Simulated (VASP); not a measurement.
OSZICAR of a VASP run on BaSi$_{2}$ (space group P-3m1):

**OSZICAR**
```
       N       E                     dE             d eps       ncg     rms          rms(c)
DAV:   1     0.647363994790E+02    0.64736E+02   -0.66935E+03  1300   0.976E+02
DAV:   2    -0.116454316990E+02   -0.76382E+02   -0.73188E+02  1712   0.169E+02
DAV:   3    -0.155756190932E+02   -0.39302E+01   -0.38520E+01  1841   0.391E+01
DAV:   4    -0.156528790768E+02   -0.77260E-01   -0.77237E-01  1741   0.584E+00
DAV:   5    -0.156546861562E+02   -0.18071E-02   -0.18070E-02  1914   0.696E-01    0.655E+00
DAV:   6    -0.155031997230E+02    0.15149E+00   -0.13613E-01  1610   0.200E+00    0.387E+00
DAV:   7    -0.154485231723E+02    0.54677E-01   -0.15028E-01  1724   0.215E+00    0.325E-01
DAV:   8    -0.154467670230E+02    0.17561E-02   -0.12172E-02  1560   0.664E-01    0.133E-01
DAV:   9    -0.154467328127E+02    0.34210E-04   -0.29180E-04  1655   0.115E-01    0.599E-02
DAV:  10    -0.154467353056E+02   -0.24929E-05   -0.14662E-05  1764   0.215E-02    0.186E-02
DAV:  11    -0.154467356169E+02   -0.31124E-06   -0.36156E-06  1656   0.103E-02    0.537E-03
DAV:  12    -0.154467354920E+02    0.12493E-06   -0.50334E-07  1625   0.413E-03    0.209E-03
DAV:  13    -0.154467354911E+02    0.89074E-09   -0.83135E-08  1615   0.141E-03
   1 F= -.15446735E+02 E0= -.15446946E+02  d E =-.154467E+02
       N       E                     dE             d eps       ncg     rms          rms(c)
DAV:   1    -0.154467363259E+02   -0.83395E-06   -0.97594E-06  1370   0.156E-02    0.113E-03
DAV:   2    -0.154467363446E+02   -0.18664E-07   -0.24479E-07  1760   0.304E-03    0.399E-04
DAV:   3    -0.154467363418E+02    0.27768E-08   -0.52222E-09  1030   0.428E-04
   2 F= -.15446736E+02 E0= -.15446948E+02  d E =-.850732E-06
       N       E                     dE             d eps       ncg     rms          rms(c)
DAV:   1    -0.154467374584E+02   -0.11138E-05   -0.12384E-04  1340   0.556E-02    0.415E-03
DAV:   2    -0.154467376903E+02   -0.23194E-06   -0.30681E-06  1750   0.108E-02    0.149E-03
DAV:   3    -0.154467376577E+02    0.32605E-07   -0.70294E-08  1583   0.150E-03    0.860E-04
DAV:   4    -0.154467376534E+02    0.42633E-08   -0.21079E-08  1277   0.725E-04
   3 F= -.15446738E+02 E0= -.15446955E+02  d E =-.131163E-05
```

### Question
Which electronic solver shows in the log?

### Answer
It is blocked Davidson (ALGO = Normal, or the opening steps of other solvers). The INCAR had ALGO = Normal.

### Question
Can the final energy be trusted as converged?

### Answer
The calculation finished and met its thresholds. It stopped with EDIFF = 1E-8, NELM = 100, NSW = 30 and EDIFFG = -0.001 after 3 ionic steps (LDA (Ceperley-Alder, Perdew-Zunger), plane waves, VASP's LDA PAW potentials (set 64)).

The structure comes from a computed database's BaSi2 entry (P-3m1); how it stands against other phases isn't given here. This run relaxes the ions in a fixed cell. Symmetry was kept, so distortions that lower it aren't found. The start is the result of an earlier pass.
